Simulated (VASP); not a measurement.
These are PBEsol GGA, VASP's PBE PAW potentials (set 64) (plane waves; VASP 6.6.1) values and carry that method's errors.

A VASP calculation is set up with these files.

**INCAR**
```
ALGO = Normal
EDIFF = 1E-6
ENCUT = 400
GGA = PS
ISIF = 2
ISMEAR = 0
LASPH = .TRUE.
LCHARG = .FALSE.
LMAXMIX = 4
LREAL = Auto
LWAVE = .FALSE.
NELM = 100
PREC = Accurate
SIGMA = 0.01
SYSTEM = Zr3N4
```

KPOINTS:
```
kpoints
0
gamma
  4 4 4
0 0 0
```

File POSCAR:
```
Zr3N4
6.9228680
 -0.5000000000   0.5000000000   0.5000000000
  0.5000000000  -0.5000000000   0.5000000000
  0.5000000000   0.5000000000  -0.5000000000
Zr N
6 8
Direct
  0.8750000000   0.1250000000   0.7500000000
  0.6250000000   0.3750000000   0.2500000000
  0.7500000000   0.8750000000   0.1250000000
  0.2500000000   0.6250000000   0.3750000000
  0.1250000000   0.7500000000   0.8750000000
  0.3750000000   0.2500000000   0.6250000000
  0.6303200000   0.6303200000   0.6303200000
  0.3696800000   0.5000000000   0.0000000000
  0.5000000000   0.0000000000   0.8696800000
  0.0000000000   0.3696800000   0.5000000000
  0.8696800000   0.5000000000   0.0000000000
  0.1303200000   0.1303200000   0.1303200000
  0.0000000000   0.8696800000   0.5000000000
  0.5000000000   0.0000000000   0.3696800000
```

POTCAR, in this order: Zr_sv N (PBE.64 set). Program: vasp_std.

The run wrote:

### OUTCAR
```
 ion  position               nearest neighbor table
   1  0.875  0.125  0.750-  14 2.27  12 2.27  13 2.27  11 2.27   7 2.54   8 2.54   9 2.54  10 2.54
                             5 3.24   5 3.24   3 3.24   6 3.24   4 3.24   6 3.24   3 3.24   4 3.24
   2  0.625  0.375  0.250-   9 2.27   8 2.27   7 2.27  10 2.27  11 2.54  12 2.54  13 2.54  14 2.54
                             4 3.24   4 3.24   6 3.24   3 3.24   5 3.24   6 3.24   3 3.24   5 3.24
   3  0.750  0.875  0.125-  12 2.27   9 2.27   8 2.27  13 2.27  11 2.54   7 2.54  10 2.54  14 2.54
                             2 3.24   6 3.24   1 3.24   6 3.24   5 3.24   2 3.24   1 3.24   5 3.24
   4  0.250  0.625  0.375-  11 2.27  10 2.27   7 2.27  14 2.27   9 2.54  12 2.54  13 2.54   8 2.54
                             2 3.24   2 3.24   1 3.24   5 3.24   6 3.24   5 3.24   1 3.24   6 3.24
   5  0.125  0.750  0.875-  10 2.27   9 2.27  11 2.27  12 2.27   7 2.54   8 2.54  13 2.54  14 2.54
                             1 3.24   1 3.24   3 3.24   3 3.24   4 3.24   4 3.24   2 3.24   2 3.24
   6  0.375  0.250  0.625-   7 2.27   8 2.27  13 2.27  14 2.27  11 2.54  12 2.54   9 2.54  10 2.54
                             1 3.24   3 3.24   2 3.24   3 3.24   4 3.24   4 3.24   1 3.24   2 3.24
   7  0.630  0.630  0.630-   6 2.27   4 2.27   2 2.27   1 2.54   5 2.54   3 2.54
   8  0.370  0.500  0.000-   2 2.27   3 2.27   6 2.27   4 2.54   5 2.54   1 2.54
   9  0.500  0.000  0.870-   2 2.27   3 2.27   5 2.27   4 2.54   1 2.54   6 2.54
  10  0.000  0.370  0.500-   5 2.27   4 2.27   2 2.27   1 2.54   3 2.54   6 2.54
  11  0.870  0.500  0.000-   4 2.27   1 2.27   5 2.27   2 2.54   3 2.54   6 2.54
  12  0.130  0.130  0.130-   3 2.27   1 2.27   5 2.27   4 2.54   2 2.54   6 2.54
  13  0.000  0.870  0.500-   1 2.27   3 2.27   6 2.27   4 2.54   5 2.54   2 2.54
  14  0.500  0.000  0.370-   1 2.27   4 2.27   6 2.27   2 2.54   5 2.54   3 2.54
  LATTYP: Found a body centered cubic cell.
 ALAT       =     6.9228680000
 Subroutine PRICEL returns:
 Original cell was already a primitive cell.
...
```

OSZICAR:
```
       N       E                     dE             d eps       ncg     rms          rms(c)
DAV:   1     0.924431163628E+03    0.92443E+03   -0.52748E+04  1072   0.141E+03
DAV:   2    -0.778514980266E+02   -0.10023E+04   -0.96472E+03  1288   0.435E+02
DAV:   3    -0.168008662778E+03   -0.90157E+02   -0.89594E+02  1528   0.111E+02
DAV:   4    -0.173807905991E+03   -0.57992E+01   -0.57945E+01  1632   0.241E+01
DAV:   5    -0.174081353156E+03   -0.27345E+00   -0.27342E+00  1504   0.453E+00    0.513E+01
DAV:   6    -0.147243925566E+03    0.26837E+02   -0.18579E+02  1192   0.423E+01    0.229E+01
DAV:   7    -0.146143080873E+03    0.11008E+01   -0.17740E+01  1360   0.135E+01    0.137E+01
DAV:   8    -0.145985715384E+03    0.15737E+00   -0.16130E+00  1461   0.462E+00    0.157E+00
DAV:   9    -0.145991588034E+03   -0.58726E-02   -0.64117E-02  1400   0.109E+00    0.966E-01
DAV:  10    -0.145992998527E+03   -0.14105E-02   -0.18541E-02  1253   0.761E-01    0.189E-01
DAV:  11    -0.145992759944E+03    0.23858E-03   -0.13211E-03  1336   0.185E-01    0.642E-02
DAV:  12    -0.145992733896E+03    0.26048E-04   -0.95258E-05  1501   0.439E-02    0.987E-03
DAV:  13    -0.145992736231E+03   -0.23353E-05   -0.46396E-06  1064   0.105E-02    0.214E-03
DAV:  14    -0.145992735473E+03    0.75826E-06   -0.48406E-07   765   0.382E-03
   1 F= -.14599274E+03 E0= -.14599274E+03  d E =-.156250-113
```

File OUTCAR:
```
------------------------ aborting loop because EDIFF is reached ----------------------------------------
  FORCE on cell =-STRESS in cart. coord.  units (eV):
  Direction    XX          YY          ZZ          XY          YZ          ZX
  --------------------------------------------------------------------------------------
  Total      -23.8793325    -23.8793325    -23.8793325     -0.0000000      0.0000000      0.0000000
  in kB     -230.6240572   -230.6240572   -230.6240572     -0.0000000      0.0000000      0.0000000
  external PRESSURE =    -230.6240572 kB  Pullay stress =       0.0000000 kB
  volume of cell :      165.89
      direct lattice vectors                 reciprocal lattice vectors
    -3.461434000  3.461434000  3.461434000     0.000000000  0.144448804  0.144448804
     3.461434000 -3.461434000  3.461434000     0.144448804  0.000000000  0.144448804
     3.461434000  3.461434000 -3.461434000     0.144448804  0.144448804  0.000000000
  FREE ENERGIE OF THE ION-ELECTRON SYSTEM (eV)
  ---------------------------------------------------
  free  energy   TOTEN  =      -145.9927354727 eV

  energy  without entropy=     -145.9927354727  energy(sigma->0) =     -145.99273547
```
(Selected blocks of OUTCAR.)

At this cut-off the stress carries a Pulay error, which pulls relaxed volumes low.

The structure comes from a computed database's Zr3N4 entry; how it stands against other phases isn't given here. The cell was not relaxed at this level.
